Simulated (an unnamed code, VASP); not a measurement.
# NbGe2N4 (NbGe2N4 bilayer, AA'): VASP beside the unnamed code, part 3 of 3

One calculation is typed for both programs; each brings its own data sets. How far apart do they land? Of the first pair: The structure shown is the start of the unnamed-code relaxation below; VASP solves that cell, so the two are compared at the walk's first step.

VASP 6.6.1 and the unnamed code.

So far. Step 5 (unnamed code: relaxation, LDA): This is the run of step 2 again, met here at its other cell.

## Step 6: VASP: single point, LDA, relaxed cell, pair 2

Level of this step: LDA, spin-polarised from an antiferromagnetic start; plane waves and PAW (N, Ge_d, Nb_sv) (VASP).

The same cell, functional (in two slightly different forms), mesh and smearing now go to VASP, with its own data sets.

Input file INCAR:

```
SYSTEM = NbGe2N4
PREC = Accurate
ENCUT = 520
EDIFF = 1E-06
NELM = 200
ISMEAR = -1
SIGMA = 0.05
LREAL = .FALSE.
ALGO = Normal
GGA = PW92
NBANDS = 82
ISPIN = 2
MAGMOM = -0 -0 -0 -0 0 0 0 0 -0 -0 0 0 -0.1 0.1
LASPH = .TRUE.
LMAXMIX = 4
LORBIT = 11
LWAVE = .FALSE.
LCHARG = .FALSE.
ISIF = 2
LDIPOL = .TRUE.
IDIPOL = 3
DIPOL = 0.5 0.5 0.5
LVHAR = .TRUE.
GGA_COMPAT = .FALSE.
NELMDL = -8
KPAR = 4
```

Input file POSCAR:

```
NbGe2N4
1.0
    3.0293565563      0.0000000000      0.0000000000
   -1.5146782781      2.6234997349      0.0000000000
    0.0000000000      0.0000000000     67.1513641405
N Ge Nb
8 4 2
Direct
    0.9999999999      1.0000000000      0.3716578200
    0.3333333333      0.6666666666      0.4079856540
    0.3333333333      0.6666666666      0.4439241913
    0.9999999999      1.0000000000      0.4801628735
    0.3333333333      0.6666666666      0.5198371266
    0.9999999999      1.0000000000      0.5560758088
    0.9999999999      1.0000000000      0.5920143461
    0.3333333333      0.6666666666      0.6283421800
    0.3333333333      0.6666666666      0.3803593513
    0.3333333333      0.6666666666      0.4715447824
    0.9999999999      1.0000000000      0.5284552176
    0.9999999999      1.0000000000      0.6196406488
    0.9999999999      1.0000000000      0.4259545907
    0.3333333333      0.6666666666      0.5740454094
```

Input file KPOINTS:

```
Automatic mesh
0
Gamma
12 12 1
0 0 0
```

PAW data sets: N, Ge_d and Nb_sv (LDA family, release 64).

Started as:

```sh
$ mpirun -np 4 vasp_std
```

Output:

```text
[banner, memory and clock lines left out]
running    4 mpi-ranks, on    1 nodes
[...]
[... a notice as in an earlier step ...]

 LDA part: xc-table for (Slater(with rela. corr.)+PW92), standard interpolation
 [... a notice as in an earlier step ...]

 POSCAR, INCAR and KPOINTS ok, starting setup
[...]
entering main loop
       N       E                     dE             d eps       ncg     rms          rms(c)
DAV:   1     0.174076711380E+04    0.17408E+04   -0.57304E+04  8862   0.211E+03
DAV:   2     0.207531893051E+03   -0.15332E+04   -0.14469E+04  7480   0.732E+02
DAV:   3    -0.107669783844E+03   -0.31520E+03   -0.30887E+03  8978   0.240E+02
DAV:   4    -0.139955855601E+03   -0.32286E+02   -0.31801E+02  8928   0.869E+01
[...]
DAV:  33    -0.122470772928E+03   -0.40407E-05   -0.12513E-07  4540   0.145E-03    0.458E-04
DAV:  34    -0.122470774559E+03   -0.16311E-05   -0.76276E-08  4602   0.123E-03    0.383E-04
DAV:  35    -0.122470775408E+03   -0.84861E-06   -0.38743E-08  4000   0.983E-04
   1 F= -.12247078E+03 E0= -.12244345E+03  d E =-.546603E-01  mag=    -0.0000
```

Parts of OUTCAR (step 6):

```text
  Total        0.4540980      0.4540980      0.3633598      0.0000000      0.0000000      0.0000000
  in kB        1.3632450      1.3632450      1.0908403      0.0000000      0.0000000      0.0000000
  external PRESSURE =       1.2724435 kB  Pullay stress =       0.0000000 kB

 POSITION                                       TOTAL-FORCE (eV/Angst)
 -----------------------------------------------------------------------------------
      3.02936      0.00000     24.95733         0.000000     -0.000000     -0.034515
      0.00000      1.74900     27.39679         0.000000     -0.000000      0.057569
      0.00000      1.74900     29.81012         0.000000     -0.000000     -0.057348
      3.02936      0.00000     32.24359        -0.000000     -0.000000      0.034543
      0.00000      1.74900     34.90777         0.000000      0.000000     -0.034543
      3.02936      0.00000     37.34125        -0.000000      0.000000      0.057348
      3.02936      0.00000     39.75457        -0.000000      0.000000     -0.057569
      0.00000      1.74900     42.19403        -0.000000     -0.000000      0.034515
      0.00000      1.74900     25.54165         0.000000     -0.000000     -0.022786
      0.00000      1.74900     31.66488         0.000000     -0.000000      0.022220
      3.02936      0.00000     35.48649        -0.000000      0.000000     -0.022220
      3.02936      0.00000     41.60971        -0.000000     -0.000000      0.022786
      3.02936      0.00000     28.60343        -0.000000      0.000000      0.000101
      0.00000      1.74900     38.54793        -0.000000     -0.000000     -0.000101
 -----------------------------------------------------------------------------------
    total drift:                                0.000001      0.000001      0.000019

  FREE ENERGIE OF THE ION-ELECTRON SYSTEM (eV)
  ---------------------------------------------------
  free  energy   TOTEN  =      -122.4707754081 eV

  energy  without entropy=     -122.4161151547  energy(sigma->0) =     -122.44344528

 magnetization (x)
# of ion       s       p       d       tot
------------------------------------------
    1       -0.000  -0.002   0.000  -0.002
    2        0.000  -0.001   0.000  -0.001
    3        0.000  -0.001   0.000  -0.001
    4       -0.000  -0.002   0.000  -0.002
    5        0.000   0.002   0.000   0.002
    6       -0.000   0.001   0.000   0.001
    7       -0.000   0.001   0.000   0.001
    8        0.000   0.002   0.000   0.002
    9       -0.001  -0.002  -0.000  -0.003
   10       -0.001  -0.002  -0.000  -0.003
   11        0.001   0.002   0.000   0.003
   12        0.001   0.002   0.000   0.003
   13       -0.001  -0.005  -0.143  -0.149
   14        0.001   0.005   0.143   0.149
--------------------------------------------------
tot          0.000   0.000   0.000   0.000

[... 1 part as in an earlier step ...]

[... 2 further parts left out ...]
[key lines of the parts left out:]
E-fermi :  -1.9844
```

## Step 7: Comparison

What differs besides the data sets and the points named for the pairs above, as far as they apply: site moments are counted in spheres of each program's own size. Total energies have different zeros and are not compared.

The two programs side by side:

```tsv
quantity	unnamed code	VASP	difference
moment on Nb13 (μB)	-0.10	-0.15	+0.05
moment on Nb14 (μB)	0.10	0.15	-0.05
```

Forces on 7 of the 14 atoms, those with the largest forces and the largest differences (eV/Å; atoms numbered as in POSCAR):

```tsv
atom	unnamed code x, y, z	VASP x, y, z
N1	0.000, 0.000, 0.000	0.000, 0.000, -0.035
N2	0.000, 0.000, 0.000	0.000, 0.000, 0.058
N3	0.000, 0.000, 0.000	0.000, 0.000, -0.057
N4	0.000, 0.000, 0.000	0.000, 0.000, 0.035
N5	0.000, 0.000, 0.000	0.000, 0.000, -0.035
N6	0.000, 0.000, 0.000	0.000, 0.000, 0.057
N7	0.000, 0.000, 0.000	0.000, 0.000, -0.058
```

The forces differ by 22 meV/Å r.m.s., where the r.m.s. force is 0.000 eV/Å in the unnamed code and 0.022 eV/Å in VASP: the atoms lie near their places of rest in the unnamed code, so a percentage would say little (all taken over all components). Where the cell holds vacuum, a pressure given here is an average over it and none of the material.

## Step 8: Results

```
r.m.s. force difference (single point, LDA, start cell, pair 1)   : 4.0 % of the r.m.s. force
r.m.s. force difference (single point, LDA, relaxed cell, pair 2) : 22 meV/Å
```

What this shows: The r.m.s. force difference is 22 meV/Å (single point, LDA, relaxed cell, pair 2), beyond the 12 meV/Å picked in this series as the mark of a large difference. The single point, LDA, start cell, pair 1 pair compares unlike magnetic states, so its differences don't measure the programs. What causes the difference of the single point, LDA, start cell, pair 1 pair stays open here. The single point, LDA, relaxed cell, pair 2 pair compares unlike magnetic states, so its differences don't measure the programs. What causes the difference of the single point, LDA, relaxed cell, pair 2 pair stays open here. Such differences can come from data sets, numerical settings and the points named under the comparisons, not from the functional's error against experiment.

[Lines on the potential files, build, host, timing and source positions are cut from VASP's logs without a mark.]

[Logs are printed without paths, hosts, clocks, repeated set-up lines and the standing remarks that a program may print on its own settings, such as how far it seeks lower states.]

[Hosts, paths, dates, database ids (printed as entryN), source tags and the programs' standing remarks are cut or masked in the printed files.]

[VASP runs that did not converge can be left out without a line of their own.]
